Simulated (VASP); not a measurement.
# NaTeO3 (Pm-3m) in VASP: notebook

The runs below take NaTeO3 through single point, with r2SCAN.

All numbers are computed with VASP 6.6.1; they aren't measurements. Logs are shortened: lines on timing, memory, paths and dates and some standing lists are left out, and cuts for length are marked.

### 1 The cell of the first run

Symmetry: Pm-3m, No. 221, cubic system. Conventional cell: a = 4.006 Å, b = 4.006 Å, c = 4.006 Å, α = 90.00°, β = 90.00°, γ = 90.00°. Na (site symmetry m-3m) has 12 O at 2.83 Å and 8 Te at 3.47 Å within 3.7 Å. Within 2.7 Å of Te (site symmetry m-3m) lie 6 O at 2.00 Å. O (site symmetry 4/mmm) has 2 Te at 2.00 Å within 2.7 Å.

### 2 Single point, r2SCAN

POSCAR

```
NaTeO3
1.0
    4.0060342720      0.0000000000      0.0000000000
    0.0000000000      4.0060342720      0.0000000000
    0.0000000000      0.0000000000      4.0060342720
Na Te O
1 1 3
Direct
    0.0000000000      0.0000000000      0.0000000000
    0.5000000000      0.5000000000      0.5000000000
    0.5000000000      0.5000000000      0.0000000000
    0.0000000000      0.5000000000      0.5000000000
    0.5000000000      0.0000000000      0.5000000000
```

INCAR.step1

```
PREC     = Accurate       # precision mode
ENCUT    = 520            # plane-wave cutoff, eV
ISMEAR   = -1             # smearing method
SIGMA    = 0.05           # smearing width, eV
LREAL    = False          # projectors in reciprocal space
LASPH    = True           # aspherical terms in the spheres
NELM     = 60             # most SCF steps
NBANDS   = 24             # bands
GGA      = PE             # functional
ALGO     = Normal         # electronic algorithm
EDIFF    = 1E-4           # SCF threshold, eV
LWAVE    = True           # write WAVECAR
LCHARG   = False          # write CHGCAR
```

INCAR.step2

```
PREC     = Accurate       # precision mode
ENCUT    = 520            # plane-wave cutoff, eV
EDIFF    = 1E-6           # SCF threshold, eV
ISMEAR   = -1             # smearing method
SIGMA    = 0.05           # smearing width, eV
LREAL    = False          # projectors in reciprocal space
LASPH    = True           # aspherical terms in the spheres
NELM     = 60             # most SCF steps
ALGO     = Normal         # electronic algorithm
ISIF     = 2              # what is computed and relaxed
LWAVE    = False          # write WAVECAR
LCHARG   = True           # write CHGCAR
METAGGA  = R2SCAN         # meta-GGA
LMIXTAU  = True         
LELF     = True           # ELF
LVHAR    = True         
NBANDS   = 24             # bands
ISTART   = 1
```

KPOINTS

```
regular mesh
0
Gamma
  6 6 6
```

Potentials or basis: VASP PAW PBE potentials, release 64 (Na_pv, Te, O).

The run is started by

```sh
> cat potpaw_PBE.64/Na_pv/POTCAR potpaw_PBE.64/Te/POTCAR potpaw_PBE.64/O/POTCAR > POTCAR
> cp INCAR.step1 INCAR
> mpirun -np 1 vasp_std > vasp.out
> cp INCAR.step2 INCAR
> mpirun -np 1 vasp_std > vasp.out
```

OUTCAR:

```text
PREC = Accurate
   ENCUT = 520
   EDIFF = 1E-6
   ISMEAR = -1
   LREAL = False
   LASPH = True
   NELM = 60
   ISIF = 2
   METAGGA = R2SCAN
   ISTART = 1

 ion  position               nearest neighbor table
   1  0.000  0.000  0.000-
   2  0.500  0.500  0.500-   3 2.00   4 2.00   5 2.00   3 2.00   5 2.00   4 2.00
   3  0.500  0.500  0.000-   2 2.00   2 2.00
   4  0.000  0.500  0.500-   2 2.00   2 2.00
   5  0.500  0.000  0.500-   2 2.00   2 2.00

  LATTYP: Found a simple cubic cell.
 ALAT       =     4.0060342720

  Lattice vectors:

 A1 = (   4.0060342720,   0.0000000000,   0.0000000000)
 A2 = (   0.0000000000,   4.0060342720,   0.0000000000)
 A3 = (   0.0000000000,   0.0000000000,   4.0060342720)

Analysis of symmetry for initial positions (statically):
=====================================================================
 Subroutine PRICEL returns:
 Original cell was already a primitive cell.

 Routine SETGRP: Setting up the symmetry group for a
 simple cubic supercell.

 Subroutine GETGRP returns: Found 48 space group operations
 (whereof 48 operations were pure point group operations)
 out of a pool of 48 trial point group operations.

The static configuration has the point symmetry O_h .

Analysis of symmetry for dynamics (positions and initial velocities):
=====================================================================
 Subroutine PRICEL returns:
 Original cell was already a primitive cell.

 Routine SETGRP: Setting up the symmetry group for a
 simple cubic supercell.

 Subroutine GETGRP returns: Found 48 space group operations
 (whereof 48 operations were pure point group operations)
 out of a pool of 48 trial point group operations.

The dynamic configuration has the point symmetry O_h .

 Subroutine INISYM returns: Found 48 space group operations
 (whereof 48 operations are pure point group operations),
 and found     1 'primitive' translations

----------------------------------------------------------------------------------------

                                     Primitive cell

  volume of cell :      64.2901

  direct lattice vectors                    reciprocal lattice vectors
     4.006034272  0.000000000  0.000000000     0.249623426  0.000000000  0.000000000
     0.000000000  4.006034272  0.000000000     0.000000000  0.249623426  0.000000000
     0.000000000  0.000000000  4.006034272     0.000000000  0.000000000  0.249623426

  length of vectors
     4.006034272  4.006034272  4.006034272     0.249623426  0.249623426  0.249623426

  position of ions in fractional coordinates (direct lattice)
     0.000000000  0.000000000  0.000000000
     0.500000000  0.500000000  0.500000000
     0.500000000  0.500000000  0.000000000
     0.000000000  0.500000000  0.500000000
     0.500000000  0.000000000  0.500000000

  ion indices of the primitive-cell ions
   primitive index   ion index
                 1           1
                 2           2
                 3           3
                 4           4
                 5           5

----------------------------------------------------------------------------------------

 KPOINTS: regular mesh

Automatic generation of k-mesh.
 Grid dimensions read from file:
 generate k-points for:    6    6    6

 Generating k-lattice:

  Cartesian coordinates                     Fractional coordinates (reciprocal lattice)
     0.041603904  0.000000000  0.000000000     0.166666667  0.000000000  0.000000000
     0.000000000  0.041603904  0.000000000     0.000000000  0.166666667  0.000000000
     0.000000000  0.000000000  0.041603904     0.000000000  0.000000000  0.166666667

  Length of vectors
     0.041603904  0.041603904  0.041603904

  Shift w.r.t. Gamma in fractional coordinates (k-lattice)
     0.000000000  0.000000000  0.000000000

 Subroutine IBZKPT returns following result:
 ===========================================

 Found     20 irreducible k-points:

 Following reciprocal coordinates:
            Coordinates               Weight
  0.000000  0.000000  0.000000      1.000000
  0.166667  0.000000  0.000000      6.000000
  0.333333  0.000000  0.000000      6.000000
  0.500000  0.000000  0.000000      3.000000
  0.166667  0.166667  0.000000     12.000000
  0.333333  0.166667  0.000000     24.000000
[... 12 lines left out ...]
  0.500000  0.500000  0.333333      6.000000
  0.500000  0.500000  0.500000      1.000000
   k-points           NKPTS =     20   k-points in BZ     NKDIM =     20   number of bands    NBANDS=     24
   number of dos      NEDOS =    301   number of ions     NIONS =      5
   total plane-waves  NPLWV =  27000
   dimension x,y,z NGX =    30 NGY =   30 NGZ =   30
   dimension x,y,z NGXF=    60 NGYF=   60 NGZF=   60
   ions per type =               1   1   3
   NGX,Y,Z   is equivalent  to a cutoff of  12.45, 12.45, 12.45 a.u.
   NGXF,Y,Z  is equivalent  to a cutoff of  24.90, 24.90, 24.90 a.u.
 SYSTEM =  unknown system
   PREC   = accura    normal or accurate (medium, high low for compatibility)
   ISTART =      1    job   : 0-new  1-cont  2-samecut
   ICHARG =      0    charge: 1-file 2-atom 10-const
   ISPIN  =      1    spin polarized calculation?
   LNONCOLLINEAR =      F non collinear calculations
   LSORBIT =      F    spin-orbit coupling
   LASPH  =      T    aspherical Exc in radial PAW
   ENCUT  =  520.0 eV  38.22 Ry    6.18 a.u.   7.45  7.45  7.45*2*pi/ulx,y,z
   NELM   =     60;   NELMIN=  2; NELMDL=  0     # of ELM steps
   EDIFF  = 0.1E-05   stopping-criterion for ELM
   LREAL  =      F    real-space projection
[... 7 lines left out ...]
   TEBEG  =    0.0;   TEEND  =   0.0 temperature during run
   PSTRESS=    0.0 pullay stress
   NELECT =      31.0000    total number of electrons
   NUPDOWN=      -1.0000    fix difference up-down
   EMIN   =  10.00;   EMAX   =-10.00  energy-range for DOS
   EFERMI =   0.00;   METHOD = LEGACY
   ISMEAR =    -1;   SIGMA  =   0.05  broadening in eV -4-tet -1-fermi 0-gaus
   EFERMI_NEDOS =   21; number of points for ismear=-14 and -15
   IALGO  =     38    algorithm
   IMIX   =      4    mixing-type and parameters
     AMIX     =   0.40;   BMIX     =  1.00
     AMIX_MAG =   1.60;   BMIX_MAG =  1.00
  volume/ion in A,a.u.               =      12.86        86.77
  Fermi-wavevector in a.u.,A,eV,Ry     =   1.283751  2.425937 22.422621  1.648016
  Thomas-Fermi vector in A             =   2.415985
   LORBIT       =      0    0 simple, 1 ext, 2 COOP (PROOUT), +10 PAW based schemes
   METAGGA = R2SCAN    functional components
   LHFCALC =     F    Hartree Fock is set to
   AEXX    =    0.0000 exact exchange contribution
   IVDW    =     0    specifies the selected vdW correction
   LEPSILON=     F    determine dielectric tensor
   LRPA    =     F    only Hartree local field effects (RPA)
 non-spin polarized calculation
  energy-cutoff  :      520.00
  volume of cell :       64.29
 maximum number of plane-waves:      1755
 NGX is ok and might be reduce to    30
   NGX = 15   NGY = 15   NGZ = 15

 number of electron      30.9999960 magnetization

 Free energy of the ion-electron system (eV)
  ---------------------------------------------------
  ext. energy  EPLUGINS =         0.00000000
  ---------------------------------------------------
  free energy    TOTEN  =       -53.32647198 eV

  energy without entropy =      -53.31518642  energy(sigma->0) =      -53.32082920

 E-fermi :   5.6869     XC(G=0): -10.6839

 val. band max:        5.6687664972   @ k =   0.3333   0.3333   0.1667
 cond. band min:       5.8702043691   @ k =   0.5000   0.1667   0.0000
 fundamental gap:      0.2014378719
 Fermi energy:         5.6869316855

 k-point     1 :       0.0000    0.0000    0.0000
  band No.  band energies     occupation
      1     -19.1422      2.00000
      2     -19.1422      2.00000
      3     -19.1422      2.00000
      4     -17.1299      2.00000
      5     -13.8738      2.00000
      6     -13.8738      2.00000
[... 16 lines left out ...]
     23      15.4090      0.00000
     24      15.4090      0.00000

 k-point     2 :       0.1667    0.0000    0.0000
  band No.  band energies     occupation
      1     -19.1498      2.00000
      2     -19.1419      2.00000
      3     -19.1419      2.00000
      4     -16.9923      2.00000
      5     -14.1098      2.00000
      6     -13.8690      2.00000
[... 16 lines left out ...]
     23      15.5530      0.00000
     24      15.9723      0.00000

 k-point     3 :       0.3333    0.0000    0.0000
  band No.  band energies     occupation
      1     -19.1640      2.00000
      2     -19.1411      2.00000
      3     -19.1411      2.00000
      4     -16.6335      2.00000
      5     -14.6611      2.00000
      6     -13.8596      2.00000
[... 16 lines left out ...]
     23      16.1941      0.00000
     24      16.1941      0.00000

 k-point     4 :       0.5000    0.0000    0.0000
  band No.  band energies     occupation
      1     -19.1707      2.00000
      2     -19.1407      2.00000
      3     -19.1407      2.00000
      4     -16.3588      2.00000
      5     -15.0304      2.00000
      6     -13.8553      2.00000
[... 16 lines left out ...]
     23      16.2180      0.00000
     24      16.2727      0.00000

 k-point     5 :       0.1667    0.1667    0.0000
  band No.  band energies     occupation
      1     -19.1513      2.00000
      2     -19.1457      2.00000
      3     -19.1415      2.00000
      4     -16.8568      2.00000
      5     -14.1932      2.00000
      6     -13.9967      2.00000
[... 343 lines left out ...]
 k-point    18 :       0.5000    0.3333    0.3333
  band No.  band energies     occupation
      1     -19.1534      2.00000
      2     -19.1495      2.00000
      3     -19.1471      2.00000
      4     -15.4220      2.00000
      5     -14.9729      2.00000
      6     -14.7208      2.00000
[... 16 lines left out ...]
     23      16.1106      0.00000
     24      18.7248      0.00000

 k-point    19 :       0.5000    0.5000    0.3333
  band No.  band energies     occupation
      1     -19.1512      2.00000
      2     -19.1512      2.00000
      3     -19.1469      2.00000
      4     -15.0983      2.00000
      5     -14.9663      2.00000
      6     -14.9663      2.00000
[... 16 lines left out ...]
     23      16.1195      0.00000
     24      19.2674      0.00000

 k-point    20 :       0.5000    0.5000    0.5000
  band No.  band energies     occupation
      1     -19.1493      2.00000
      2     -19.1493      2.00000
      3     -19.1493      2.00000
      4     -14.9618      2.00000
      5     -14.9618      2.00000
      6     -14.9618      2.00000
[... 16 lines left out ...]
     23      16.1470      0.00000
     24      19.5704      0.00000

------------------------ aborting loop because EDIFF is reached ----------------------------------------

  FORCE on cell =-STRESS in cart. coord.  units (eV):
  Direction    XX          YY          ZZ          XY          YZ          ZX
  --------------------------------------------------------------------------------------
  -------------------------------------------------------------------------------------
  Total        0.6172358      0.6172358      0.6172358      0.0000000     -0.0000000      0.0000000
  in kB       15.3821726     15.3821726     15.3821726      0.0000000     -0.0000000      0.0000000
  external PRESSURE =      15.3821726 kB  Pullay stress =       0.0000000 kB

 VOLUME and BASIS-vectors are now :
 -----------------------------------------------------------------------------
  energy-cutoff  :      520.00
  volume of cell :       64.29
      direct lattice vectors                 reciprocal lattice vectors
     4.006034272  0.000000000  0.000000000     0.249623426  0.000000000  0.000000000
     0.000000000  4.006034272  0.000000000     0.000000000  0.249623426  0.000000000
     0.000000000  0.000000000  4.006034272     0.000000000  0.000000000  0.249623426

 POSITION                                       TOTAL-FORCE (eV/Angst)
 -----------------------------------------------------------------------------------
      0.00000      0.00000      0.00000         0.000000      0.000000      0.000000
      2.00302      2.00302      2.00302         0.000000      0.000000      0.000000
      2.00302      2.00302      0.00000         0.000000      0.000000      0.000000
      0.00000      2.00302      2.00302         0.000000      0.000000      0.000000
      2.00302      0.00000      2.00302         0.000000      0.000000      0.000000
 -----------------------------------------------------------------------------------
    total drift:                                0.000000      0.000000     -0.000000

  FREE ENERGIE OF THE ION-ELECTRON SYSTEM (eV)
  ---------------------------------------------------
  free  energy   TOTEN  =       -53.3264719812 eV

  energy  without entropy=      -53.3151864153  energy(sigma->0) =      -53.32082920
```

Wall time 81 s (1 thread of AMD EPYC 9R45 (Zen 5), shared host); peak memory 0.16 GiB.

What came out:

| Quantity | Value |
| --- | --- |
| Free energy | -53.3265 eV |
| Pressure | 1.5 GPa |
| Band gap on the k mesh | zero (an odd number of electrons rules out a gap without spin polarisation) |

Caveat: the PAW data sets were made with another functional, which shifts forces and pressure a little; spin-orbit coupling is left out, which moves the levels of the heavy elements; an odd number of electrons without spin polarisation forces a metal; a magnetic or distorted state may lie lower.

[end of part 1 of 2]
